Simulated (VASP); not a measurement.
These are PBEsol GGA, VASP's PBE PAW potentials (set 64) (plane waves; VASP 6.6.1) values and carry that method's errors.

VASP input:

### POSCAR
```
MgSe
1
    0.0000000000     2.4938536004     2.4938536004
    2.4938536004     0.0000000000     2.4938536004
    2.4938536004     2.4938536004     0.0000000000
Mg Se
1 1
Direct
  0.0000000000   0.0000000000   0.0000000000
  0.5000000000   0.5000000000   0.5000000000
```

### KPOINTS
```
Automatic mesh
0
Gamma
9 9 9
0 0 0
```

INCAR:
```
! general
SYSTEM =MgSe
PREC   =Accurate
ENCUT  =500
LREAL  =.False.
LASPH  =.True.

! electronic loop
EDIFF  =1E-6
NELM   =100
ALGO   =Normal
LMAXMIX=4

! smearing
ISMEAR =0
SIGMA  =0.05

! functional
GGA    =PS

! ions
IBRION =2
NSW    =40
ISIF   =3
EDIFFG =-0.02
PSTRESS=450

! output
LWAVE  =.False.
LCHARG =.False.
```

POTCAR, in this order: Mg Se (PBE.64 set). Program: vasp_std.

Energy and stress use the plane-wave basis of the starting cell.

Question: Predict the energy per atom (σ→0), volume per atom.

Answer: 
```yaml
energy per atom (σ→0): -3.443 eV/atom
volume_per_atom: 14.39 Å³/atom
```

OSZICAR:
```
...
DAV:   7    -0.691082817186E+01    0.27876E-06   -0.24482E-06   576   0.989E-03
   3 F= 0.11966879E+01 E0= 0.11966879E+01  d E =-.111168E+00
       N       E                     dE             d eps       ncg     rms          rms(c)
DAV:   1    -0.688671549711E+01    0.24113E-01   -0.42860E-03   656   0.426E-01    0.849E-02
DAV:   2    -0.688655990483E+01    0.15559E-03   -0.28719E-04   592   0.105E-01    0.307E-02
DAV:   3    -0.688652747004E+01    0.32435E-04   -0.14474E-04   600   0.672E-02    0.192E-02
DAV:   4    -0.688652758022E+01   -0.11018E-06   -0.90889E-07   552   0.855E-03
   4 F= 0.11964537E+01 E0= 0.11964537E+01  d E =-.111402E+00
```

The structure was generated: MgSe was put into the rock salt type (Fm-3m), which need not be its known phase. This run relaxes it under an external pressure of 45 GPa. Symmetry was kept, so distortions that lower it aren't found.
